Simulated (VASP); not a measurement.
Method: modified Becke-Johnson potential (mBJ), VASP's PBE PAW potentials (set 64) (plane waves; VASP).

VASP ran on this input.

**KPOINTS**
```
Automatic mesh
0
Gamma
4 4 4
0 0 0
```

**INCAR**
```
# general
SYSTEM =Nb2O5
PREC   =Accurate
ENCUT  =500
LREAL  =.False.   # projection in real space or not
LASPH  =.True.

# electronic loop
EDIFF  =1E-6
NELM   =200   # most electronic steps
ALGO   =Normal   # blocked Davidson
LMAXMIX=4
LMIXTAU=.True.

# smearing
ISMEAR =0   # Gaussian
SIGMA  =0.05

# functional
METAGGA=MBJ

# ions
ISIF   =0

# output
LWAVE  =.False.
LCHARG =.False.
```

File KPOINTS_OPT:
```
k-points along high-symmetry lines
7
Line-mode
Reciprocal
  0.000000   0.000000   0.000000 ! GAMMA
 -0.272007   0.272007   0.000000 ! C

 -0.727993  -0.272007   0.000000 ! C_2
 -0.500000  -0.500000   0.000000 ! Y_2

 -0.500000  -0.500000   0.000000 ! Y_2
  0.000000   0.000000   0.000000 ! GAMMA

  0.000000   0.000000   0.000000 ! GAMMA
 -0.500000  -0.500000   0.500000 ! M_2

 -0.500000  -0.500000   0.500000 ! M_2
 -0.729036  -0.270964   0.500000 ! D

 -0.270964   0.270964   0.500000 ! D_2
  0.000000   0.000000   0.500000 ! A

  0.000000   0.000000   0.500000 ! A
  0.000000   0.000000   0.000000 ! GAMMA

 -0.500000   0.000000   0.500000 ! L_2
  0.000000   0.000000   0.000000 ! GAMMA

  0.000000   0.000000   0.000000 ! GAMMA
 -0.500000   0.000000   0.000000 ! V_2
```

POSCAR:
```
Nb2O5
6.7595050
  0.9587162662  -0.2843600710   0.0015456038
  0.9587162662   0.2843600710   0.0015456038
 -0.0077156321   0.0000000000   0.5943702995
Nb O
2 5
Cartesian
  1.6300202609  -0.0000000000   0.5573352154
  0.2796966394  -0.0000000000   0.0401262917
  1.6302459166   0.0000000000   0.2937415587
  0.2794709837   0.0000000000   0.3037199484
  0.0000000000   0.0000000000   0.0000000000
  1.3124262793  -0.0000000000   0.0050010486
  0.5972906210   0.0000000000   0.5924604586
```

POTCAR, in this order: Nb_sv O (PBE.64 set). Program: vasp_std. Read from the step before: WAVECAR.

The resulting files:

**OSZICAR**
```
       N       E                     dE             d eps       ncg     rms          rms(c)
DAV:   1     0.375588261370E+03    0.37559E+03   -0.45953E+00  1601   0.188E+01    0.192E+00
DAV:   2     0.373591336049E+03   -0.19969E+01   -0.17153E+01  1586   0.295E+01    0.388E+00
DAV:   3     0.373929999005E+03    0.33866E+00   -0.66403E-01  2773   0.705E+00    0.381E+00
DAV:   4     0.373863649536E+03   -0.66349E-01   -0.48551E-02  2141   0.161E+00    0.373E+00
DAV:   5     0.374368994751E+03    0.50535E+00   -0.73312E-02  2104   0.155E+00    0.322E+00
DAV:   6     0.375565215553E+03    0.11962E+01   -0.47228E-01  1714   0.376E+00    0.272E+00
DAV:   7     0.379231715124E+03    0.36665E+01   -0.19130E+00  2397   0.915E+00    0.577E+00
DAV:   8     0.382183543063E+03    0.29518E+01   -0.13381E+00  1676   0.638E+00    0.485E+00
DAV:   9     0.380506845224E+03   -0.16767E+01   -0.65064E-01  2287   0.607E+00    0.220E+00
DAV:  10     0.381007852673E+03    0.50101E+00   -0.85195E-02  1742   0.214E+00    0.195E+00
DAV:  11     0.381022592942E+03    0.14740E-01   -0.22735E-02  2389   0.101E+00    0.159E+00
DAV:  12     0.381174938450E+03    0.15235E+00   -0.46876E-02  2004   0.155E+00    0.672E-01
DAV:  13     0.381091324849E+03   -0.83614E-01   -0.22387E-02  2483   0.110E+00    0.211E-01
DAV:  14     0.381327566891E+03    0.23624E+00   -0.62017E-03  2150   0.517E-01    0.178E-01
DAV:  15     0.381145788097E+03   -0.18178E+00   -0.54779E-03  1645   0.541E-01    0.210E-01
DAV:  16     0.381418966651E+03    0.27318E+00   -0.35088E-03  1633   0.416E-01    0.946E-02
DAV:  17     0.381273516336E+03   -0.14545E+00   -0.31259E-03  1627   0.471E-01    0.556E-02
DAV:  18     0.381350961569E+03    0.77445E-01   -0.43581E-04  2010   0.162E-01    0.260E-02
DAV:  19     0.381312704760E+03   -0.38257E-01   -0.37568E-04  1664   0.126E-01    0.341E-02
DAV:  20     0.381419594409E+03    0.10689E+00   -0.27369E-04  2229   0.124E-01    0.307E-02
DAV:  21     0.381370378007E+03   -0.49216E-01   -0.48449E-04  1617   0.165E-01    0.174E-02
DAV:  22     0.381380442630E+03    0.10065E-01   -0.43690E-05  2047   0.601E-02    0.103E-02
DAV:  23     0.381387621522E+03    0.71789E-02   -0.74352E-06  1713   0.179E-02    0.630E-03
DAV:  24     0.381395764636E+03    0.81431E-02   -0.49590E-06  1726   0.147E-02    0.812E-03
DAV:  25     0.381391534152E+03   -0.42305E-02   -0.67724E-06  1455   0.199E-02    0.410E-03
DAV:  26     0.381391304757E+03   -0.22939E-03   -0.99791E-07   952   0.867E-03    0.419E-03
DAV:  27     0.381391250228E+03   -0.54529E-04   -0.20584E-07   925   0.540E-03    0.426E-03
DAV:  28     0.381388306354E+03   -0.29439E-02   -0.37392E-07   859   0.518E-03    0.288E-03
DAV:  29     0.381387522418E+03   -0.78394E-03   -0.15396E-07   871   0.427E-03    0.213E-03
DAV:  30     0.381387137322E+03   -0.38510E-03   -0.63960E-08   868   0.277E-03    0.198E-03
DAV:  31     0.381385278445E+03   -0.18589E-02   -0.99730E-08   866   0.270E-03    0.915E-04
DAV:  32     0.381384620679E+03   -0.65777E-03   -0.55489E-08   856   0.262E-03    0.468E-04
DAV:  33     0.381384284487E+03   -0.33619E-03   -0.28607E-08   862   0.183E-03    0.344E-04
DAV:  34     0.381383942070E+03   -0.34242E-03   -0.20799E-08   858   0.142E-03    0.204E-04
DAV:  35     0.381384009203E+03    0.67134E-04   -0.12744E-08   856   0.119E-03    0.160E-04
DAV:  36     0.381384015038E+03    0.58345E-05   -0.86705E-09   853   0.837E-04    0.214E-04
DAV:  37     0.381384242482E+03    0.22744E-03   -0.75229E-09   852   0.853E-04    0.287E-04
DAV:  38     0.381384234149E+03   -0.83332E-05   -0.43454E-09   852   0.605E-04    0.298E-04
DAV:  39     0.381384253182E+03    0.19033E-04   -0.29897E-09   851   0.531E-04    0.269E-04
DAV:  40     0.381384193108E+03   -0.60074E-04   -0.26763E-09   849   0.431E-04    0.343E-04
DAV:  41     0.381384214766E+03    0.21658E-04   -0.26488E-09   849   0.506E-04    0.470E-04
DAV:  42     0.381384193127E+03   -0.21638E-04   -0.14980E-09   849   0.372E-04    0.495E-04
DAV:  43     0.381384197595E+03    0.44681E-05   -0.93121E-10   847   0.294E-04    0.488E-04
DAV:  44     0.381384202635E+03    0.50395E-05   -0.64493E-10   838   0.235E-04    0.488E-04
DAV:  45     0.381384209353E+03    0.67180E-05   -0.56498E-10   846   0.202E-04    0.526E-04
DAV:  46     0.381384195151E+03   -0.14202E-04   -0.43070E-10   838   0.189E-04    0.543E-04
DAV:  47     0.381384076394E+03   -0.11876E-03   -0.11043E-09   822   0.249E-04    0.504E-04
DAV:  48     0.381384111802E+03    0.35408E-04   -0.43204E-10   822   0.188E-04    0.522E-04
DAV:  49     0.381384080626E+03   -0.31176E-04   -0.29559E-10   822   0.153E-04    0.498E-04
DAV:  50     0.381384063802E+03   -0.16824E-04   -0.21073E-10   822   0.145E-04    0.459E-04
DAV:  51     0.381384038233E+03   -0.25569E-04   -0.38393E-10   820   0.172E-04    0.357E-04
DAV:  52     0.381384039069E+03    0.83589E-06   -0.19087E-10   819   0.147E-04
   1 F= 0.38138404E+03 E0= 0.38138404E+03  d E =-.115276E-16
       N       E                     dE             ncg
       N       E                     dE             ncg
       N       E                     dE             ncg
```

### OUTCAR
```
------------------------ aborting loop because EDIFF is reached ----------------------------------------
  volume of cell :      100.09
      direct lattice vectors                 reciprocal lattice vectors
     6.480447395 -1.922133322  0.010447517     0.077153552 -0.260127638  0.001001545
     6.480447395  1.922133322  0.010447517     0.077153552  0.260127638  0.001001545
    -0.052153854  0.000000000  4.017649011    -0.000401261  0.000000000  0.248896574
 POSITION                                       TOTAL-FORCE (eV/Angst)
 -----------------------------------------------------------------------------------
     11.01813      0.00000      3.76731        -0.812161     -0.000000      0.743151
      1.89061      0.00000      0.27123         0.812161     -0.000000     -0.743151
     11.01966      0.00000      1.98555        -0.037431     -0.000000     -0.275201
      1.88909      0.00000      2.05300         0.037431     -0.000000      0.275201
      0.00000      0.00000      0.00000         0.000000      0.000000      0.000000
      8.87135      0.00000      0.03380         0.237448     -0.000000     -0.233846
      4.03739      0.00000      4.00474        -0.237448     -0.000000      0.233846
 -----------------------------------------------------------------------------------
    total drift:                                0.000000     -0.000000      0.000000
  FREE ENERGIE OF THE ION-ELECTRON SYSTEM (eV)
  ---------------------------------------------------
  free  energy   TOTEN  =       381.3840390692 eV

  energy  without entropy=      381.3840390692  energy(sigma->0) =      381.38403907

     CMBJ =    1.0000

     CMBJA=   -0.0120

     CMBJB=    1.0230

     CMBJE=    0.5000

    CMBJ =    1.4494
```
(Selected blocks of OUTCAR.)

File OUTCAR:
```
 val. band max:        3.4491355611   @ k =   0.5000   0.0000   0.5000

 cond. band min:       6.5777465265   @ k =   0.5000   0.5000   0.0000


 Fermi energy:         3.7318486104

 k-point     1 :       0.0000    0.0000    0.0000
  band No.  band energies     occupation
      1     -51.6846      2.00000
      2     -51.6637      2.00000
      3     -27.9078      2.00000
      4     -27.7598      2.00000
      5     -27.7527      2.00000
      6     -27.6390      2.00000
      7     -27.5806      2.00000
      8     -27.5800      2.00000
      9     -15.5675      2.00000
     10     -15.1501      2.00000
     11     -14.4735      2.00000
     12     -14.3458      2.00000
     13     -14.2934      2.00000
     14      -0.9165      2.00000
     15      -0.7961      2.00000
     16      -0.7322      2.00000
     17       0.8750      2.00000
     18       0.9586      2.00000
     19       1.3470      2.00000
     20       1.4547      2.00000
     21       1.9083      2.00000
     22       1.9187      2.00000
     23       1.9588      2.00000
     24       2.2603      2.00000
     25       2.2805      2.00000
     26       2.4472      2.00000
     27       2.5009      2.00000
     28       2.7143      2.00000
     29       6.7629      0.00000
     30       7.0617      0.00000
     31       7.2604      0.00000
     32       8.4006      0.00000
     33       8.7298      0.00000

 k-point     2 :       0.2500    0.0000    0.0000
  band No.  band energies     occupation
      1     -51.6794      2.00000
      2     -51.6645      2.00000
      3     -27.9016      2.00000
      4     -27.7595      2.00000
      5     -27.7536      2.00000
      6     -27.7474      2.00000
      7     -27.6517      2.00000
      8     -27.5880      2.00000
      9     -15.1897      2.00000
     10     -14.8076      2.00000
     11     -14.4277      2.00000
     12     -14.3290      2.00000
     13     -14.2938      2.00000
     14      -1.5336      2.00000
     15      -1.1676      2.00000
...
```

mBJ is a potential without an energy functional, so only the levels count.

The structure comes from a computed database's Nb2O5 entry (C2/m); how it stands against other phases isn't given here. It was relaxed first. The k-mesh is coarse (spacing up to 0.43 per Å, 2π included), so the numbers may not be converged in it. The cell's shape comes from a PBE relaxation.
